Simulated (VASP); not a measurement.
VASP runs on Mo (bcc) share one base input (PBE GGA, plane waves, VASP's PBE PAW potentials (set 64)) and change the settings named in each case.

### KPOINTS
```
Regular mesh
0
Gamma
  15 15 15
0 0 0
```

**POSCAR**
```
Mo
1
   -1.5534930000     1.5895540000     1.5311130000
    1.5534930000    -1.5895540000     1.5311130000
    1.5534930000     1.5895540000    -1.5311130000
Mo
1
Direct
  0.0000000000   0.0000000000   0.0000000000
```

### INCAR
```
PREC = Accurate
LASPH = .True.
NELM = 100
LCHARG = .False.
ENCUT = 400   # plane-wave cut-off (eV)
ISMEAR = 1   # Methfessel-Paxton
SYSTEM = Mo
ISIF = 2   # forces and stress, cell fixed
EDIFF = 1E-6   # SCF stop (eV)
GGA = PE   # PBE
SIGMA = 0.1   # width (eV)
ALGO = Normal   # blocked Davidson
LMAXMIX = 4   # l cut-off of mixed one-centre charges
LREAL = .False.
LWAVE = .False.
```

POTCAR, in this order: Mo_sv (PBE.64 set). Program: vasp_std.

| change | E(σ→0) (eV/atom) | pressure (GPa) | −TS (eV) | irreducible k-points |
|---|---|---|---|---|
| base run | -10.8918 | 12.29 | 0.0000 | 512 |
| KGAMMA = .TRUE., KSPACING = 0.5, KPOINTS file removed | -10.9558 | 11.91 | 0.0008 | 46 |
| KGAMMA = .TRUE., KSPACING = 0.3, KPOINTS file removed | -10.8828 | 11.32 | -0.0002 | 171 |
| KGAMMA = .TRUE., KSPACING = 0.25, KPOINTS file removed | -10.9086 | 12.01 | 0.0002 | 280 |
| KGAMMA = .TRUE., KSPACING = 0.6, KPOINTS file removed | -10.9372 | 9.13 | -0.0018 | 27 |
| KGAMMA = .FALSE., KSPACING = 0.4, KPOINTS file removed | -10.8865 | 12.28 | -0.0009 | 94 |
  The base run's pressure lies -1.03 GPa from that at 750 eV (Pulay error).

Left out are runs that ran out of time, are held back, or changed the cell or the kind of run, fixed moments of cells without a moment, rows past the twelfth, gaps on odd meshes, pressures of charged cells and columns that move by less than the noise.

The compound is Mo in the bcc structure. The cell was not relaxed at this level, it is distorted from the ideal structure.
